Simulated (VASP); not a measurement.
Data:

```
CsBr
1.0
    4.32214     0.00000     0.00000
    0.00000     4.32214     0.00000
    0.00000     0.00000     4.32214
Cs Br
1 1
Direct
  0.00000   0.00000   0.00000
  0.50000   0.50000   0.50000
```

Level of theory: r2SCAN meta-GGA, VASP's PBE PAW potentials (set 64) (plane waves; VASP). Run with 480 eV cut-off, 6×6×6 Γ-centred mesh, Gaussian smearing of 0.050 eV, potentials Cs_sv Br.

Stress in GPa, positive for a compressed cell; the cube axes lie along x, y and z, and the ions stay on their sites.

```json
[
 {"strain": "none", "σxx": "0.05", "σyy": "0.05", "σzz": "0.05"},
 {"strain": "εxx = +1.5 %, εyy = +1.5 %", "σxx": "-0.49", "σyy": "-0.49", "σzz": "-0.16"},
 {"strain": "εzz = +0.5 %", "σxx": "0.01", "σyy": "0.01", "σzz": "-0.11"},
 {"strain": "εxx = -1.5 %, εyy = -1.5 %", "σxx": "0.68", "σyy": "0.68", "σzz": "0.33"},
 {"strain": "εxx = -0.5 %, εyy = -0.5 %, εzz = -0.5 %", "σxx": "0.29", "σyy": "0.29", "σzz": "0.29"},
 {"strain": "εyy = +1.0 %", "σxx": "-0.04", "σyy": "-0.26", "σzz": "-0.04"},
 {"strain": "εyy = +0.5 %", "σxx": "0.01", "σyy": "-0.11", "σzz": "0.01"}
]
```

Fit C11 and C12 to these rows, and predict the stress for εyy = +3.0 %, εzz = +3.0 %.

Least squares on Δσ_i = −C11 ε_i − C12 (ε_j + ε_k) over all components shown gives C11 = 31 GPa and C12 = 8 GPa, and so σxx, σyy, σzz = -0.44, -1.12, -1.12 GPa. The run gave -0.32, -0.97, -0.97 GPa; the difference holds the non-linear terms and numerical noise.

Left out are shears, moved atoms, failed runs and, from the fit, strains over 2.5 %.

The compound is CsBr in the CsCl type structure.
